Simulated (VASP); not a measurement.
# Os₈O: nudged elastic band

Os₈O, defect, 9 atoms in the cell. PBE, nudged elastic band; PAW potentials Os, O (PBE set).

Path: an interstitial O atom hops to the next site of its kind; Moving images: 1; Length of the hop (Å): 2.16.

## Input

INCAR.step1:
```
ALGO = Normal
EDIFF = 1E-6
EDIFFG = -0.02
ENCUT = 400
IBRION = 2
ISIF = 2
ISMEAR = 1
KPAR = 8
LASPH = True
LCHARG = False
LREAL = False
LWAVE = False
NELM = 100
NSW = 100
POTIM = 0.5
PREC = Normal
SIGMA = 0.1
```

INCAR.step3, as INCAR.step1 but for:
```
- EDIFFG = -0.02
- IBRION = 2
- ISIF = 2
- POTIM = 0.5
+ EDIFFG = -0.05
+ IBRION = 1
+ IMAGES = 1
+ POTIM = 0.3
+ SPRING = -5
```

KPOINTS:
```
k-points
0
Gamma
  7 7 7
```

00/POSCAR:
```
Os8O
1.0
   -4.1011500000      2.3678000565      4.3197000000
    4.1011500000     -2.3678000565      4.3197000000
    1.3670500000      2.3678000565     -4.3197000000
Os O
8 1
Direct
    0.5050983349      0.6835530602      0.4518197375
    0.0532785974      0.2317333228      0.5481802625
    0.0581405013      0.6921111063      0.0000000000
    0.5352882360      0.2042816014      0.0000000000
    0.4949016651      0.3164469397      0.5481802625
    0.9467214025      0.7682666772      0.4518197375
    0.9418594987      0.3078888936      0.0000000000
    0.4647117639      0.7957183985      0.0000000000
    0.0000000000      0.0000000000      1.0000000000
```

01/POSCAR:
```
Os8O
1.0
   -4.1011500000      2.3678000565      4.3197000000
    4.1011500000     -2.3678000565      4.3197000000
    1.3670500000      2.3678000565     -4.3197000000
Os O
8 1
Direct
    0.4996739966      0.6909938608      0.4115940251
    0.0880183372      0.2792569005      0.5882000829
    0.0863408312      0.6958005896     -0.0000281167
    0.5553738492      0.2235402389     -0.0007083403
    0.4656753984      0.2882072444      0.4834997354
    0.9821864827      0.8047202345      0.5165132558
    0.9612618673      0.3102397026      0.0000330095
    0.4685148584      0.8179635976     -0.0000311032
   -0.1070456211     -0.1107223692      1.0009274515
```

02/POSCAR:
```
Os8O
1.0
   -4.1011500000      2.3678000565      4.3197000000
    4.1011500000     -2.3678000565      4.3197000000
    1.3670500000      2.3678000565     -4.3197000000
Os O
8 1
Direct
    0.5460444559      0.7244991772      0.4518197317
    0.0942247242      0.2726794456      0.5481802683
    0.0856666708      0.7196372680      0.0000000000
    0.5734961762      0.2424895337      0.0000000000
    0.4613308313      0.2828761100      0.4518197317
    1.0095110995      0.8310563783      0.5481802683
    0.9820593794      0.3130660218      0.0000000000
    0.4698888846      0.8359182874      0.0000000000
   -0.2222222222     -0.2222222222      1.0000000000
```

POSCAR.step1:
```
Os8O
1.0
   -4.1011500000      2.3678000565      4.3197000000
    4.1011500000     -2.3678000565      4.3197000000
    1.3670500000      2.3678000565     -4.3197000000
Os O
8 1
Direct
    0.5416666666      0.7083333333      0.5000000000
    0.0416666666      0.2083333334      0.5000000000
    0.0416666666      0.7083333333      0.0000000000
    0.5416666666      0.2083333333      0.0000000000
    0.4583333334      0.2916666666      0.5000000000
    0.9583333333      0.7916666666      0.5000000000
    0.9583333334      0.2916666666      0.0000000000
    0.4583333333      0.7916666666      0.0000000000
    0.0000000000      0.0000000000      0.0000000000
```

POSCAR.step2:
```
Os8O
1.0
   -4.1011500000      2.3678000565      4.3197000000
    4.1011500000     -2.3678000565      4.3197000000
    1.3670500000      2.3678000565     -4.3197000000
Os O
8 1
Direct
    0.5416666666      0.7083333333      0.5000000000
    0.0416666666      0.2083333334      0.5000000000
    0.0416666666      0.7083333333      0.0000000000
    0.5416666666      0.2083333333      0.0000000000
    0.4583333334      0.2916666666      0.5000000000
    0.9583333333      0.7916666666      0.5000000000
    0.9583333334      0.2916666666      0.0000000000
    0.4583333333      0.7916666666      0.0000000000
   -0.2500000000     -0.2500000000      0.0000000000
```

Commands (each step's output is kept before the next begins):
```
cat potpaw_PBE.64/Os/POTCAR potpaw_PBE.64/O/POTCAR > POTCAR
cp INCAR.step1 INCAR
cp POSCAR.step1 POSCAR
mpirun -np 8 vasp_std > vasp.out
cp POSCAR.step2 POSCAR
mpirun -np 8 vasp_std > vasp.out
# 00 and 02 hold the relaxed ends; the images between are interpolated (pair-distance (IDPP))
cp INCAR.step3 INCAR
mpirun -np 8 vasp_std > vasp.out
```

## Result

- Barrier (eV): 1.670
- Barrier of the reverse step (eV): 1.670
- Energy of the second end over the first (eV): 0.000
- Top of the path (share of its length): 0.50
- Length of the path (Å): 2.12
- Steps of the band: 8
- Ionic steps, all stages: 34
- Electronic steps, all stages: 309

Energy along the relaxed band:

| Image | Distance along the path (Å) | Energy above the first end (eV) | Slope along the path (eV/Å) | Largest force across the path (eV/Å) |
|---|---|---|---|---|
| 0 | 0.000 | 0.000 | relaxed end |  |
| 1 | 1.059 | 1.670 | -0.001 | 0.034 |
| 2 | 2.118 | 0.000 | relaxed end |  |

The two ends have the same energy within 0.01 eV.

Limits: the cell holds 9 atoms, so the vacancy or interstitial meets its own images and the barrier isn't that of a lone defect; the path is symmetric, so a single image sits on its top whatever the springs; on other paths one image isn't enough.

VASP 6.6.1 took 853 s on 8 cores (Intel Xeon Platinum 8488C (Sapphire Rapids)), a shared host.
